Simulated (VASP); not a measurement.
All values below come from PBE GGA, VASP's PBE PAW potentials (set 64) (plane waves; VASP).

Input for VASP

File POSCAR:
```
Co
1
    1.2451398255    -2.1566456711     0.0000000000
    1.2451398255     2.1566456711     0.0000000000
    0.0000000000     0.0000000000     4.0231992273
Co
2
Direct
  0.3634500995   0.6967840995   0.2500000000
  0.6666670000   0.3333330000   0.7500000000
```

**INCAR**
```
ALGO = Normal
EDIFF = 1E-7
ENCUT = 480
GGA = PE
ISIF = 2
ISMEAR = 1
ISPIN = 2
LASPH = .TRUE.
LCHARG = .FALSE.
LMAXMIX = 4
LORBIT = 10
LREAL = .FALSE.
LWAVE = .FALSE.
MAGMOM = 1.6 1.6
NELM = 100
PREC = Accurate
SIGMA = 0.1
SYSTEM = Co
```

KPOINTS:
```
Automatic mesh
0
Gamma
16 16 8
0 0 0
```

POTCAR, in this order: Co (PBE.64 set). Program: vasp_std.

Q: Predict the energy per atom (σ→0), cell moment, largest force, band gap (on the k-mesh).

A: 
```json
{
 "energy per atom (σ→0)": "-7.032 eV/atom",
 "cell_moment": "3.14 μB",
 "band gap (on the k-mesh)": "none (metal, semimetal or under 0.01 eV)",
 "largest_force": "0.196 eV/Å"
}
```

**OSZICAR**
```
...
DAV:  10    -0.140640474201E+02    0.57558E-03   -0.33411E-03 52047   0.809E-01    0.225E-01
DAV:  11    -0.140643183213E+02   -0.27090E-03   -0.41271E-04 52637   0.274E-01    0.319E-02
DAV:  12    -0.140643184380E+02   -0.11671E-06   -0.93640E-06 45160   0.327E-02    0.164E-02
DAV:  13    -0.140643181164E+02    0.32160E-06   -0.24326E-06 54742   0.231E-02    0.745E-03
DAV:  14    -0.140643179042E+02    0.21214E-06   -0.37612E-07 44828   0.765E-03    0.871E-04
DAV:  15    -0.140643177886E+02    0.11560E-06   -0.21083E-08 21362   0.197E-03    0.795E-04
DAV:  16    -0.140643178007E+02   -0.12031E-07   -0.40216E-09 20599   0.967E-04
   1 F= -.14064318E+02 E0= -.14064510E+02  d E =0.575423E-03  mag=     3.1437
```

The compound is Co in the hcp structure. This cell was strained or had an atom moved on purpose.
